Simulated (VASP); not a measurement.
Computed with LDA (Ceperley-Alder, Perdew-Zunger), VASP's LDA PAW potentials (set 64) (plane waves; VASP).

VASP ran on this input.

**POSCAR**
```
LiC
3.9266460
 -0.4460628517   0.6035178628   0.6609038736
  0.4460628517  -0.6035178628   0.6609038736
  0.4460628517   0.6035178628  -0.6609038736
Li C
2 2
Cartesian
  0.0000000000   0.6035178628   0.3159987782
  0.4460628517   0.0000000000   0.3449050954
 -0.0000000000   1.0478580814  -0.0000000000
  0.0000000000   0.1591776441   0.0000000000
```

File KPOINTS:
```
Automatic mesh
0
Gamma
10 10 10
0 0 0
```

INCAR:
```
SYSTEM=LiC
PREC=Accurate; ENCUT=520; LREAL=F
LASPH=T; NBANDS=33
EDIFF=1E-7; NELM=100; ALGO=Normal
ISMEAR=0; SIGMA=0.01
LWAVE=F; LCHARG=F; NEDOS=1001
LOPTICS=T; CSHIFT=0.1
```

POTCAR, in this order: Li_sv C (LDA.64 set). Program: vasp_std.

The resulting files:

### OSZICAR
```
       N       E                     dE             d eps       ncg     rms          rms(c)
DAV:   1     0.562431692771E+02    0.56243E+02   -0.47397E+03 11286   0.419E+02
DAV:   2    -0.198961862319E+02   -0.76139E+02   -0.71576E+02 13719   0.127E+02
DAV:   3    -0.266364789338E+02   -0.67403E+01   -0.65465E+01 20234   0.258E+01
DAV:   4    -0.267759212273E+02   -0.13944E+00   -0.13939E+00 13290   0.460E+00
DAV:   5    -0.267768284880E+02   -0.90726E-03   -0.90722E-03 14829   0.308E-01    0.805E+00
DAV:   6    -0.243708808262E+02    0.24059E+01   -0.76809E-01 12698   0.436E+00    0.353E+00
DAV:   7    -0.241374740305E+02    0.23341E+00   -0.61373E-01 14211   0.286E+00    0.165E+00
DAV:   8    -0.241289883826E+02    0.84856E-02   -0.43932E-02 13049   0.774E-01    0.302E-01
DAV:   9    -0.241250295003E+02    0.39589E-02   -0.36404E-03 13671   0.290E-01    0.937E-02
DAV:  10    -0.241251104531E+02   -0.80953E-04   -0.38137E-04 14121   0.761E-02    0.262E-02
DAV:  11    -0.241251075802E+02    0.28729E-05   -0.39014E-05 14216   0.259E-02    0.691E-03
DAV:  12    -0.241251078420E+02   -0.26181E-06   -0.21449E-06 14450   0.543E-03    0.349E-03
DAV:  13    -0.241251078225E+02    0.19511E-07   -0.19130E-07 13985   0.182E-03
   1 F= -.24125108E+02 E0= -.24125108E+02  d E =-.600765E-42
 imaginary and real dielectric function
```

**OUTCAR**
```
------------------------ aborting loop because EDIFF is reached ----------------------------------------
  FORCE on cell =-STRESS in cart. coord.  units (eV):
  Direction    XX          YY          ZZ          XY          YZ          ZX
  --------------------------------------------------------------------------------------
  Total       -0.0051072      0.0174401      0.0055463      0.0000000      0.0000000      0.0000000
  in kB       -0.1899085      0.6485004      0.2062376      0.0000000      0.0000000      0.0000000
  external PRESSURE =       0.2216098 kB  Pullay stress =       0.0000000 kB
  volume of cell :       43.09
      direct lattice vectors                 reciprocal lattice vectors
    -1.751530912  2.369801002  2.595135552     0.000000000  0.210988180  0.192668163
     1.751530912 -2.369801002  2.595135552     0.285464559  0.000000000  0.192668163
     1.751530912  2.369801002 -2.595135552     0.285464559  0.210988180  0.000000000
  FREE ENERGIE OF THE ION-ELECTRON SYSTEM (eV)
  ---------------------------------------------------
  free  energy   TOTEN  =       -24.1251078225 eV

  energy  without entropy=      -24.1251078225  energy(sigma->0) =      -24.12510782

 plasma frequency squared (from intraband transitions) (eV^2)
  --------------------------------------------------------------------------------------
       0.000      -0.000       0.000
      -0.000       0.000       0.000
       0.000       0.000       0.000

 plasma frequency squared (from interband transitions, int dw w eps(2)(w)) (eV^2)
  --------------------------------------------------------------------------------------
     312.815       0.000      -0.000      -0.000       0.000       0.000
      -0.000       0.000     342.830       0.000       0.000       0.000
       0.000       0.000       0.000       0.000     313.911       0.000
```
(Selected blocks of OUTCAR.)

The structure comes from a computed database's LiC entry (Immm); how it stands against other phases isn't given here. It was relaxed first, which changed the volume by -6 %.
